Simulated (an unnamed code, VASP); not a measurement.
# Cross-check of Si2SnHS2Cl (1T-SnS2 under H-SiSi-Cl chair, AB) between VASP and the unnamed code, part 2 of 2

Aim: how closely do two programs agree when they are given the same cell, functional and k mesh? The cell is taken from a series of runs on this material, whose earlier steps may have relaxed, scaled, displaced or heated it; both programs get it as it stands.

VASP 6.6.1 and the unnamed code.

So far: Set-up; the unnamed code: single point, PBE with D3(BJ); VASP: single point, PBE with D3(BJ); Comparison.

**5. The unnamed code: single point, PBE, spin-orbit coupling**

Level of this step: the unnamed code beside VASP: Kohn-Sham DFT, plane waves, PBE, spin-orbit coupling (unnamed code).

A single point takes one fixed geometry, so differences don't come from the geometry; what else differs is listed under the comparison.

The cell is taken from a series of runs on this material, whose earlier steps may have relaxed, scaled, displaced or heated it; both programs get it as it stands.

Input file input.yaml:

```yaml
crystal:
  lattice:
    - [3.7682172677, 0.0, 0.0]
    - [-1.8841086339, 3.2633718808, 0.0]
    - [0.0, 0.0, 28.2897024084]
  atoms:
    - { symbol: S, position: [0.6666666667, 0.3333333333, 0.3181369627] }
    - { symbol: Sn, position: [0.0, 0.0, 0.369299516] }
    - { symbol: S, position: [0.3333333333, 0.6666666667, 0.420438491] }
    - { symbol: Cl, position: [0.0, 0.0, 0.5282647408] }
    - { symbol: Si, position: [0.0, 0.0, 0.601255934] }
    - { symbol: Si, position: [0.6666666667, 0.3333333333, 0.628764963] }
    - { symbol: H, position: [0.6666666667, 0.3333333333, 0.6818630373] }
kpoints:
  mp_grid: { grid: [12, 12, 1] }
  band_path:
    path: [[0, 0, 0], [0.5, 0, 0], [0.33333333, 0.33333333, 0], [0, 0, 0]]
    npoints: 16
hamiltonian:
  xc: pbe
  pseudopotentials: { kind: paw_fr }
magnetization:
  noncollinear: true
  spin_orbit: true
scf:
  occupations: { method: fermi_dirac, width: 0.05 }
  convergence: { dr2_threshold: 1.0e-09 }
efield:
  axis: 3
  dipole_correction: true
  ramp_position: 0.97
  ramp_width: 0.06
  amplitude: 0
output:
  write_potential: true
  write_density: true
  volumetric_format: npy
```

Launch:

```sh
$ dft run input.yaml --threads 4 --pin off --max-ram 6144MiB --backend cpu --events-out ev --progress --plain --runs-dir out
```

Numbers of over 12 decimals in the logs are rounded to 6 here.

Log:

```text
[...]
non-collinear run that drives no moment, with spin-orbit: no starting moment large enough to seed its density (crystal.atoms[].spin), no starting occupations that ask for one, no magnetisation constraint and no magnetic field, so the semilocal B_xc is pinned to zero
Crystal: 7 atoms, lattice volume = 347.881 Å³
[...]
k-point 1: bands = [... 38 lower, -1.3949, -1.3948, -0.9744, -0.9744, 0.5052, 0.5055, 1.3732, 1.3779, ... 10 higher]
  k-point 2: bands = [... 38 lower, -1.9486, -1.9484, -1.2960, -1.2960, 0.7804, 0.7810, 1.5594, 1.5653, ... 10 higher]
  k-point 18: bands = [... 38 lower, -2.3186, -2.3065, -2.2915, -2.2819, 0.8002, 0.8005, 2.4540, 2.4548, ... 10 higher]
[key lines of the parts left out:]
SCF converged after 14 iterations
Magnetization: |M| = 0.0000 μB,  M = (+0.0000, +0.0000, +0.0000) μB
Free energy (F): -10199.763814 eV
Fermi energy:    -0.581725 eV
Dipole field:    D = 0.043513 V/Å  (p = 0.083655 e·Å, saw-weighted, corrected)
Work function:   Φ+ = 4.3679 eV   Φ− = 5.5989 eV
```

Elapsed: 76 s, on 4 threads of Arm Neoverse V2, shared host; peak memory 2.1 GiB.

**6. VASP: single point, PBE, spin-orbit coupling**

The same cell, functional, mesh and smearing now go to VASP, with its own data sets.

Input file INCAR:

```
SYSTEM = Si2SnHS2Cl
PREC = Accurate
ENCUT = 400
EDIFF = 1E-06
NELM = 200
ISMEAR = -1
SIGMA = 0.05
LREAL = .FALSE.
ALGO = Normal
GGA = PE
LNONCOLLINEAR = .TRUE.
MAGMOM = 0 0 0 0 0 0 0 0 0 0 0 0 0 0 0 0 0 0 0 0 0
NBANDS = 56
GGA_COMPAT = .FALSE.
LASPH = .TRUE.
LSORBIT = .TRUE.
LORBIT = 11
LWAVE = .FALSE.
LCHARG = .FALSE.
ISIF = 2
LDIPOL = .TRUE.
IDIPOL = 3
DIPOL = 0.5 0.5 0.509
LVHAR = .TRUE.
EFERMI = MIDGAP
NELMDL = -8
KPAR = 2
```

Input file POSCAR:

```
Si2SnHS2Cl
1.0
    3.7682172677      0.0000000000      0.0000000000
   -1.8841086339      3.2633718808      0.0000000000
    0.0000000000      0.0000000000     28.2897024084
S Sn Cl Si H
2 1 1 2 1
Direct
    0.6666666667      0.3333333333      0.3181369627
    0.3333333333      0.6666666667      0.4204384910
    0.0000000000      0.0000000000      0.3692995160
    0.0000000000      0.0000000000      0.5282647408
    0.0000000000      0.0000000000      0.6012559340
    0.6666666667      0.3333333333      0.6287649630
    0.6666666667      0.3333333333      0.6818630373
```

Input file KPOINTS:

```
Automatic mesh
0
Gamma
12 12 1
0 0 0
```

The projector-augmented-wave data sets are S, Sn_d, Cl, Si and H (PBE family, release 64).

Launch:

```sh
$ mpirun -np 2 vasp_ncl
```

Log:

```text
[... set-up lines as in an earlier step ...]
 entering main loop
       N       E                     dE             d eps       ncg     rms          rms(c)
DAV:   1     0.295388082995E+03    0.29539E+03   -0.14954E+04  3984   0.102E+03
DAV:   2     0.117574983939E+02   -0.28363E+03   -0.27415E+03  4256   0.246E+02
DAV:   3    -0.296030010933E+02   -0.41360E+02   -0.40786E+02  4168   0.111E+02
DAV:   4    -0.315010868932E+02   -0.18981E+01   -0.18852E+01  4344   0.281E+01
[...]
DAV:  26    -0.304688012536E+02   -0.39443E-05   -0.10231E-07  2808   0.126E-03    0.761E-04
DAV:  27    -0.304688082620E+02   -0.70084E-05   -0.42063E-07  3008   0.199E-03    0.632E-04
DAV:  28    -0.304688086078E+02   -0.34573E-06   -0.33420E-08  2888   0.769E-04
   1 F= -.30468809E+02 E0= -.30468727E+02  d E =-.163513E-03  mag=     0.0000     0.0000    -0.0000
```

OUTCAR, selected parts (step 6):

```text
  Total        1.3572554      1.3572554      0.7124446     -0.0000000      0.0000000      0.0000000
  in kB        6.2508819      6.2508819      3.2811858     -0.0000000      0.0000000      0.0000000
  external PRESSURE =       5.2609832 kB  Pullay stress =       0.0000000 kB

 POSITION                                       TOTAL-FORCE (eV/Angst)
 -----------------------------------------------------------------------------------
      1.88411      1.08779      9.00000        -0.000000     -0.000000     -0.071716
     -0.00000      2.17558     11.89408         0.000000     -0.000000     -0.000669
      0.00000      0.00000     10.44737        -0.000000      0.000000     -0.043722
      0.00000      0.00000     14.94445        -0.000000      0.000000      0.050603
      0.00000      0.00000     17.00935        -0.000000      0.000000      0.000391
      1.88411      1.08779     17.78757        -0.000000      0.000000      0.055990
      1.88411      1.08779     19.28970        -0.000000      0.000000      0.009123
 -----------------------------------------------------------------------------------
    total drift:                               -0.000000      0.000000     -0.001617

  FREE ENERGIE OF THE ION-ELECTRON SYSTEM (eV)
  ---------------------------------------------------
  free  energy   TOTEN  =       -30.4688086078 eV

  energy  without entropy=      -30.4686450948  energy(sigma->0) =      -30.46872685

 magnetization (x)
# of ion       s       p       d       tot
------------------------------------------
    1        0.000   0.000   0.000   0.000
    2        0.000   0.000   0.000   0.000
    3        0.000   0.000  -0.000  -0.000
    4       -0.000   0.000   0.000  -0.000
    5        0.000   0.000   0.000   0.000
    6        0.000   0.000   0.000   0.000
    7        0.000  -0.000   0.000  -0.000
--------------------------------------------------
tot          0.000   0.000  -0.000   0.000

 magnetization (y)
# of ion       s       p       d       tot
------------------------------------------
    1        0.000   0.000   0.000   0.000
    2        0.000   0.000   0.000   0.000
    3        0.000   0.000   0.000   0.000
    4        0.000   0.000   0.000   0.000
    5        0.000   0.000   0.000   0.000
    6        0.000  -0.000   0.000  -0.000
    7        0.000   0.000   0.000   0.000
--------------------------------------------------
tot          0.000  -0.000   0.000  -0.000

 magnetization (z)
# of ion       s       p       d       tot
------------------------------------------
    1        0.000   0.000   0.000   0.000
    2        0.000  -0.000   0.000  -0.000
    3       -0.000  -0.000   0.000  -0.000
    4       -0.000   0.000   0.000   0.000
    5        0.000   0.000   0.000   0.000
    6       -0.000   0.000   0.000  -0.000
    7        0.000   0.000   0.000   0.000
--------------------------------------------------
tot         -0.000  -0.000   0.000  -0.000

[... 1 part as in an earlier step ...]

[... 2 further parts left out ...]
[key lines of the parts left out:]
E-fermi :  -1.0662
```

**7. Comparison**

What differs besides the data sets and the points named for the pairs above, as far as they apply: spin-orbit coupling enters by fully relativistic files in the unnamed code and inside the spheres in VASP. Total energies have different zeros and are not compared.

The two programs side by side:

```
              quantity  unnamed  VASP  difference
gap on the k mesh (eV)   0.491  0.489      +0.002
```

A gap on the mesh is an upper bound, since the band edges may lie between its points. Where the cell holds vacuum, a pressure given here is an average over it and none of the material.

**8. What came out**

| Item | Value |
| --- | --- |
| difference in gap on the k mesh (single point, PBE with D3(BJ)) | -1.0e-4 eV |
| difference in gap on the k mesh (single point, PBE, spin-orbit coupling) | 0.0019 eV |

The difference in gap on the k mesh is 0.0019 eV (single point, PBE, spin-orbit coupling), within the 0.08 eV picked in this series as the mark of a large difference. How closely two codes agree says nothing of how well the functional describes the real material.

[Lines on the potential files, build, host, timing and source positions are cut from VASP's logs without a mark.]

[Logs are printed without paths, hosts, clocks, repeated set-up lines and the standing remarks that a program may print on its own settings, such as how far it seeks lower states.]

[Hosts, paths, dates, database ids (printed as entryN), source tags and the programs' standing remarks are cut or masked in the printed files.]

[VASP runs that did not converge can be left out without a line of their own.]
